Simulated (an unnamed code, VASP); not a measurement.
# Cu (Cu(111) film of 5 layers): VASP beside the unnamed code

Aim: how closely do two programs agree when they are given the same cell, functional and k mesh? The cell is taken from a series of runs on this material, whose earlier steps may have relaxed, scaled, displaced or heated it; both programs get it as it stands.

Program: the unnamed code. Level of theory: plane waves, with VASP 6.6.1 beside it; PBE. Results are calculated unless marked as measured.

### 1. The structure

The cell holds 5 atoms: 5 Cu. Its edges and angles: a = 2.545 Å, b = 2.545 Å, c = 40.474 Å, α = 90.0°, β = 90.0°, γ = 120.0°. It derives from Cu. Vacuum lies along c.

As a file:

```cif
data_structure
_symmetry_space_group_name_H-M 'P 1'
_symmetry_Int_Tables_number 1
_cell_length_a 2.5450
_cell_length_b 2.5450
_cell_length_c 40.4739
_cell_angle_alpha 90.000
_cell_angle_beta 90.000
_cell_angle_gamma 120.000
_cell_volume 227.02
loop_
_atom_site_label
_atom_site_type_symbol
_atom_site_fract_x
_atom_site_fract_y
_atom_site_fract_z
_atom_site_occupancy
Cu1 Cu 0.00000 0.00000 0.13573 1
Cu2 Cu 0.33333 0.66667 0.18735 1
Cu3 Cu 0.66667 0.33333 0.23888 1
Cu4 Cu 0.00000 0.00000 0.29041 1
Cu5 Cu 0.33333 0.66667 0.34204 1
```

### 2. VASP: zone-centre phonons, PBE

Second derivatives magnify differences that forces hide, and they need a tight electronic threshold.

Lines of VASP's logs that name or quote its potential files are left out.

File INCAR:

```
SYSTEM = Cu
PREC = Accurate
ENCUT = 600
EDIFF = 1E-08
NELM = 120
ISMEAR = 1
SIGMA = 0.2
LREAL = .FALSE.
ALGO = Normal
GGA = PE
NBANDS = 34
LASPH = .TRUE.
LORBIT = 11
LWAVE = .FALSE.
LCHARG = .FALSE.
ISIF = 2
IBRION = 8
GGA_COMPAT = .FALSE.
NELMDL = -8
KPAR = 2
```

File POSCAR:

```
Cu
1.0
    2.5449682871      0.0000000000      0.0000000000
   -1.2724841435      2.2040071884      0.0000000000
    0.0000000000      0.0000000000     40.4738775071
Cu
5
Direct
    0.9999999999      1.0000000000      0.1357269681
    0.3333333333      0.6666666666      0.1873511738
    0.6666666666      0.3333333333      0.2388817330
    0.9999999999      1.0000000000      0.2904122922
    0.3333333333      0.6666666666      0.3420364979
```

File KPOINTS:

```
Automatic mesh
0
Gamma
8 8 1
0 0 0
```

PAW data sets: Cu (PBE family, release 64).

The run is started by

```console
$ mpirun -np 2 vasp_std
```

Numbers of over 12 decimals in the logs are rounded to 6 here.

What it wrote:

```text
[banner, memory and clock lines left out]
running    2 mpi-ranks, on    1 nodes
 distrk:  each k-point on    1 cores,    2 groups
 distr:  one band on    1 cores,    1 groups

 POSCAR found type information on POSCAR Cu
 POSCAR found :  1 types and       5 ions
 LDA part: xc-table for (Slater+PW92), standard interpolation
 POSCAR, INCAR and KPOINTS ok, starting setup
 FFT: planning ... GRIDC
 FFT: planning ... GRID_SOFT
 FFT: planning ... GRID
 WAVECAR not read
 entering main loop
       N       E                     dE             d eps       ncg     rms          rms(c)
DAV:   1     0.474692204464E+03    0.47469E+03   -0.25100E+04   688   0.198E+03
DAV:   2     0.168781240617E+02   -0.45781E+03   -0.44403E+03   690   0.398E+02
DAV:   3    -0.201588430433E+02   -0.37037E+02   -0.35066E+02   770   0.167E+02
DAV:   4    -0.218495700173E+02   -0.16907E+01   -0.16804E+01   796   0.436E+01
DAV:   5    -0.218912783582E+02   -0.41708E-01   -0.41681E-01   860   0.563E+00
DAV:   6    -0.218929085248E+02   -0.16302E-02   -0.16300E-02   994   0.891E-01
DAV:   7    -0.218929628606E+02   -0.54336E-04   -0.54331E-04   934   0.139E-01
DAV:   8    -0.218929650913E+02   -0.22307E-05   -0.22303E-05  1024   0.238E-02    0.167E+01
DAV:   9    -0.196185328018E+02    0.22744E+01   -0.49052E+01   766   0.130E+02    0.912E+00
DAV:  10    -0.177271426715E+02    0.18914E+01   -0.98707E+00   832   0.589E+01    0.958E-01
DAV:  11    -0.177289144850E+02   -0.17718E-02   -0.49082E-01   808   0.133E+01    0.117E+00
DAV:  12    -0.177163310562E+02    0.12583E-01   -0.14062E-01   818   0.161E+01    0.848E-01
DAV:  13    -0.177013177280E+02    0.15013E-01   -0.71386E-02  1004   0.110E+01    0.327E-01
DAV:  14    -0.177001632539E+02    0.11545E-02   -0.11972E-02  1168   0.392E+00    0.124E-01
[...]
DAV:  25    -0.176999940008E+02   -0.43824E-05   -0.14146E-07   756   0.575E-03    0.226E-04
DAV:  26    -0.176999951591E+02   -0.11583E-05   -0.25630E-08   540   0.146E-03    0.172E-04
DAV:  27    -0.176999960260E+02   -0.86686E-06   -0.24783E-08   468   0.265E-03    0.132E-04
DAV:  28    -0.176999961785E+02   -0.15250E-06   -0.34330E-09   502   0.119E-03    0.632E-05
DAV:  29    -0.176999963141E+02   -0.13560E-06   -0.32006E-09   434   0.633E-04    0.370E-05
DAV:  30    -0.176999963346E+02   -0.20504E-07   -0.32764E-10   482   0.291E-04    0.150E-05
DAV:  31    -0.176999963601E+02   -0.25581E-07   -0.53499E-11   428   0.171E-04    0.104E-05
DAV:  32    -0.176999963672E+02   -0.70904E-08    0.97884E-11   440   0.121E-04
   1 F= -.17699996E+02 E0= -.17704076E+02  d E =0.122397E-01
 Linear response reoptimize wavefunctions to high precision
DAV:   1    -0.176999963733E+02   -0.61127E-08    0.12790E-10   420   0.119E-04
DAV:   2    -0.176999963735E+02   -0.10186E-09    0.14935E-10   502   0.303E-05
DAV:   3    -0.176999963735E+02   -0.43656E-10    0.16048E-10   406   0.204E-05
 Linear response DOF=           6
 Linear response progress:
  Degree of freedom:   1/  6
       N       E                     dE             d eps       ncg     rms          rms(c)
RMM:   1    -0.227469310062E+00   -0.22747E+00   -0.87501E-02  3166   0.337E+00
RMM:   2    -0.231712290924E+00   -0.42430E-02   -0.20712E-02  3032   0.116E+00    0.903E-02
RMM:   3    -0.231468429339E+00    0.24386E-03   -0.91677E-04  3419   0.207E-01    0.597E-02
RMM:   4    -0.231081888585E+00    0.38654E-03   -0.34973E-04  3459   0.111E-01    0.166E-02
RMM:   5    -0.231124088718E+00   -0.42200E-04   -0.24261E-05  2770   0.383E-02    0.344E-02
RMM:   6    -0.231090299291E+00    0.33789E-04   -0.76005E-06  2750   0.312E-02    0.641E-03
RMM:   7    -0.231061359025E+00    0.28940E-04   -0.52508E-06  3344   0.143E-02    0.304E-03
RMM:   8    -0.231053207506E+00    0.81515E-05   -0.54079E-07  2761   0.884E-03    0.853E-04
RMM:   9    -0.231047354611E+00    0.58529E-05   -0.15456E-07  3130   0.305E-03    0.574E-04
RMM:  10    -0.231045744956E+00    0.16097E-05   -0.27331E-08  2833   0.156E-03    0.408E-04
RMM:  11    -0.231042029809E+00    0.37151E-05   -0.14380E-08  3592   0.927E-04    0.145E-04
[...]
RMM:  11    -0.269454050553E+00    0.37690E-04   -0.15455E-06   861   0.112E-02    0.196E-03
RMM:  12    -0.269460225350E+00   -0.61748E-05   -0.28272E-07   837   0.576E-03    0.680E-04
RMM:  13    -0.269462955994E+00   -0.27306E-05   -0.30122E-08   991   0.223E-03    0.420E-04
RMM:  14    -0.269461406540E+00    0.15495E-05   -0.41325E-10   929   0.846E-04    0.163E-04
RMM:  15    -0.269459601371E+00    0.18052E-05   -0.23505E-08   854   0.511E-04    0.146E-04
RMM:  16    -0.269460473392E+00   -0.87202E-06   -0.65790E-09   975   0.305E-04    0.425E-05
RMM:  17    -0.269461339719E+00   -0.86633E-06   -0.97928E-09  1041   0.302E-04    0.980E-05
RMM:  18    -0.269460847408E+00    0.49231E-06   -0.64230E-09   965   0.168E-04    0.208E-05
RMM:  19    -0.269460811729E+00    0.35680E-07    0.49291E-10  1065   0.804E-05    0.171E-05
RMM:  20    -0.269460617281E+00    0.19445E-06   -0.42588E-09  1054   0.852E-05    0.100E-05
RMM:  21    -0.269460637337E+00   -0.20056E-07   -0.63266E-11  1055   0.564E-05    0.902E-06
RMM:  22    -0.269460707728E+00   -0.70391E-07   -0.66603E-10  1090   0.575E-05    0.163E-06
RMM:  23    -0.269460713712E+00   -0.59835E-08   -0.11091E-09  1167   0.507E-05    0.237E-06
 first order change of Fermi-energy  -0.44685E+00
[...]
force on displaced ion       2 direction 1 :  -1.510  -0.001  -0.000
 Linear response progress:
  Degree of freedom:   4/  6
       N       E                     dE             d eps       ncg     rms          rms(c)
RMM:   1    -0.270468991566E+00   -0.27047E+00   -0.12128E-01   995   0.400E+00
RMM:   2    -0.267604315128E+00    0.28647E-02   -0.16585E-02   790   0.168E+00    0.106E-01
RMM:   3    -0.268194282015E+00   -0.58997E-03   -0.32111E-03  1020   0.386E-01    0.767E-02
RMM:   4    -0.269468306117E+00   -0.12740E-02   -0.73019E-04   820   0.229E-01    0.203E-01
RMM:   5    -0.268534291531E+00    0.93401E-03   -0.27863E-04   834   0.195E-01    0.732E-02
RMM:   6    -0.268488910849E+00    0.45381E-04   -0.18595E-04   797   0.178E-01    0.215E-02
RMM:   7    -0.268518927450E+00   -0.30017E-04   -0.67592E-05   847   0.941E-02    0.120E-02
RMM:   8    -0.268503718266E+00    0.15209E-04   -0.18852E-05   964   0.397E-02    0.825E-03
RMM:   9    -0.268495670524E+00    0.80477E-05   -0.13893E-06   984   0.934E-03    0.630E-03
RMM:  10    -0.268473241587E+00    0.22429E-04   -0.76574E-07   983   0.700E-03    0.359E-03
RMM:  11    -0.268455764095E+00    0.17477E-04   -0.10310E-06   944   0.688E-03    0.534E-04
RMM:  12    -0.268455644499E+00    0.11960E-06   -0.79709E-08  1027   0.255E-03    0.525E-04
RMM:  13    -0.268456607822E+00   -0.96332E-06    0.72485E-09  1000   0.809E-04    0.206E-04
RMM:  14    -0.268456499797E+00    0.10803E-06   -0.87468E-09   881   0.547E-04    0.136E-04
RMM:  15    -0.268456245266E+00    0.25453E-06    0.76868E-09   900   0.398E-04    0.548E-05
RMM:  16    -0.268456648272E+00   -0.40301E-06    0.38367E-09  1078   0.288E-04    0.696E-05
RMM:  17    -0.268456075195E+00    0.57308E-06    0.62639E-09   994   0.222E-04    0.422E-05
RMM:  18    -0.268456258456E+00   -0.18326E-06   -0.10104E-09   990   0.110E-04    0.191E-05
RMM:  19    -0.268456408319E+00   -0.14986E-06    0.15622E-08  1003   0.968E-05    0.128E-05
RMM:  20    -0.268456381523E+00    0.26796E-07    0.67397E-10  1009   0.600E-05    0.523E-06
RMM:  21    -0.268456362333E+00    0.19189E-07    0.27467E-09  1117   0.542E-05    0.223E-06
RMM:  22    -0.268456344641E+00    0.17692E-07    0.55310E-09  1087   0.512E-05    0.105E-06
RMM:  23    -0.268456348331E+00   -0.36897E-08    0.29668E-09  1177   0.481E-05    0.796E-07
 first order change of Fermi-energy   0.12635E+00
 force on displaced ion       2 direction 3 :  -0.000  -0.000  -7.382
 Linear response progress:
  Degree of freedom:   5/  6
       N       E                     dE             d eps       ncg     rms          rms(c)
RMM:   1    -0.228255347208E+00   -0.22826E+00   -0.91270E-02  1927   0.355E+00
RMM:   2    -0.231901002667E+00   -0.36457E-02   -0.19123E-02  1792   0.128E+00    0.110E-01
RMM:   3    -0.231689928624E+00    0.21107E-03   -0.10537E-03  2060   0.238E-01    0.721E-02
RMM:   4    -0.231363270265E+00    0.32666E-03   -0.55051E-04  2083   0.142E-01    0.207E-02
RMM:   5    -0.231357534650E+00    0.57356E-05   -0.41788E-05  2090   0.332E-02    0.822E-03
RMM:   6    -0.231323323737E+00    0.34211E-04   -0.40895E-06  1735   0.150E-02    0.560E-03
RMM:   7    -0.231311493304E+00    0.11830E-04   -0.16081E-06  1710   0.135E-02    0.223E-03
RMM:   8    -0.231302192588E+00    0.93007E-05   -0.12909E-06  2129   0.773E-03    0.769E-04
RMM:   9    -0.231301776656E+00    0.41593E-06   -0.16825E-07  1779   0.238E-03    0.490E-04
RMM:  10    -0.231303925907E+00   -0.21493E-05   -0.47262E-08  2215   0.971E-04    0.151E-04
RMM:  11    -0.231306056900E+00   -0.21310E-05   -0.44521E-09  1997   0.518E-04    0.122E-04
RMM:  12    -0.231305599011E+00    0.45789E-06   -0.10115E-08  1768   0.263E-04    0.342E-05
RMM:  13    -0.231305473268E+00    0.12574E-06   -0.29828E-09  2288   0.118E-04    0.147E-05
RMM:  14    -0.231305428344E+00    0.44925E-07   -0.68128E-10  2165   0.453E-05    0.118E-05
RMM:  15    -0.231305299080E+00    0.12926E-06   -0.72773E-10  2231   0.402E-05    0.218E-06
RMM:  16    -0.231305308170E+00   -0.90903E-08   -0.49724E-10  2184   0.346E-05    0.143E-06
 first order change of Fermi-energy  -0.20591E-03
 force on displaced ion       3 direction 1 :  -1.667  -0.000   0.000
 Linear response progress:
  Degree of freedom:   6/  6
       N       E                     dE             d eps       ncg     rms          rms(c)
RMM:   1    -0.270651632967E+00   -0.27065E+00   -0.12066E-01   972   0.387E+00
RMM:   2    -0.267736098867E+00    0.29155E-02   -0.19756E-02   789   0.165E+00    0.114E-01
RMM:   3    -0.273052121214E+00   -0.53160E-02   -0.26572E-03   893   0.512E-01    0.436E-01
RMM:   4    -0.267723158658E+00    0.53290E-02   -0.81631E-04   804   0.341E-01    0.725E-02
RMM:   5    -0.267984496280E+00   -0.26134E-03   -0.57587E-04   817   0.232E-01    0.586E-02
RMM:   6    -0.267995731001E+00   -0.11235E-04   -0.24413E-04   811   0.195E-01    0.241E-02
RMM:   7    -0.268010759229E+00   -0.15028E-04   -0.10100E-04  1023   0.755E-02    0.840E-03
RMM:   8    -0.268019849591E+00   -0.90904E-05   -0.37438E-06  1062   0.128E-02    0.997E-03
RMM:   9    -0.268014458890E+00    0.53907E-05   -0.22008E-07   858   0.433E-03    0.851E-03
RMM:  11    -0.267994884604E+00    0.51527E-05   -0.42759E-07   878   0.495E-03    0.231E-03
RMM:  12    -0.267988229057E+00    0.66555E-05   -0.28342E-07   972   0.356E-03    0.128E-03
RMM:  13    -0.267979260875E+00    0.89682E-05   -0.71641E-08  1049   0.132E-03    0.523E-04
RMM:  14    -0.267978473163E+00    0.78771E-06   -0.16416E-09   982   0.729E-04    0.372E-04
RMM:  15    -0.267977576290E+00    0.89687E-06   -0.35412E-09   920   0.462E-04    0.279E-04
[...]
RMM:  20    -0.267974567758E+00   -0.27721E-06   -0.34184E-09   918   0.130E-04    0.324E-05
RMM:  21    -0.267974903569E+00   -0.33581E-06   -0.15222E-09  1092   0.942E-05    0.876E-06
RMM:  22    -0.267975079339E+00   -0.17577E-06    0.84602E-10  1064   0.650E-05    0.158E-05
RMM:  23    -0.267975009812E+00    0.69527E-07   -0.13238E-10  1061   0.459E-05    0.954E-06
RMM:  24    -0.267974975513E+00    0.34298E-07   -0.37133E-10  1137   0.490E-05    0.425E-06
RMM:  25    -0.267974928380E+00    0.47134E-07   -0.23960E-10  1066   0.457E-05    0.119E-06
RMM:  26    -0.267974910645E+00    0.17734E-07   -0.22178E-10  1154   0.440E-05    0.111E-06
RMM:  27    -0.267974912365E+00   -0.17192E-08   -0.28569E-10  1011   0.416E-05    0.942E-07
 first order change of Fermi-energy   0.37141E-02
 force on displaced ion       3 direction 3 :  -0.000   0.000  -7.740
 Linear response finished
```

[end of part 1 of 3]

[Lines on the potential files, build, host, timing and source positions are cut from VASP's logs without a mark.]

[Logs are printed without paths, hosts, clocks, repeated set-up lines and the standing remarks that a program may print on its own settings, such as how far it seeks lower states.]

[Hosts, paths, dates, database ids (printed as entryN), source tags and the programs' standing remarks are cut or masked in the printed files.]

[VASP runs that did not converge can be left out without a line of their own.]
